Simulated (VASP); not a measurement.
Input:

```yaml
crystal:
  lattice:
    - [-2.82611, 2.82611, 4.50597]
    - [2.82611, -2.82611, 4.50597]
    - [2.82611, 2.82611, -4.50597]
  atoms:
    - { symbol: Ge, position: [0.00000, 0.00000, 0.00000] }
    - { symbol: Ge, position: [0.75000, 0.25000, 0.50000] }
    - { symbol: S, position: [0.64525, 0.62500, 0.52025] }
    - { symbol: S, position: [0.37500, 0.89525, 0.02025] }
    - { symbol: S, position: [0.10475, 0.12500, 0.47975] }
    - { symbol: S, position: [0.87500, 0.35475, 0.97975] }
```

These are r2SCAN meta-GGA, VASP's PBE PAW potentials (set 64) (plane waves; VASP) values and carry that method's errors. Run with 400 eV cut-off, 6×6×6 Γ-centred mesh, tetrahedra with Blöchl corrections, potentials Ge_d S.

The path is coarsely sampled, so an indirect gap can come out somewhat too large.

Predict the energy per atom (σ→0), band gap (over mesh and band path) with the smallest direct gap where there is one.

| Property | Value |
|---|---|
| band gap (over mesh and band path) | 2.96 eV |
| smallest direct gap (over mesh and band path) | 3.16 eV |
| energy per atom (σ→0) | -10.363 eV/atom |

Only differences to runs with the same potentials and settings are physical.

The structure comes from a computed database's GeS2 entry (I-42d); how it stands against other phases isn't given here. It was relaxed first.
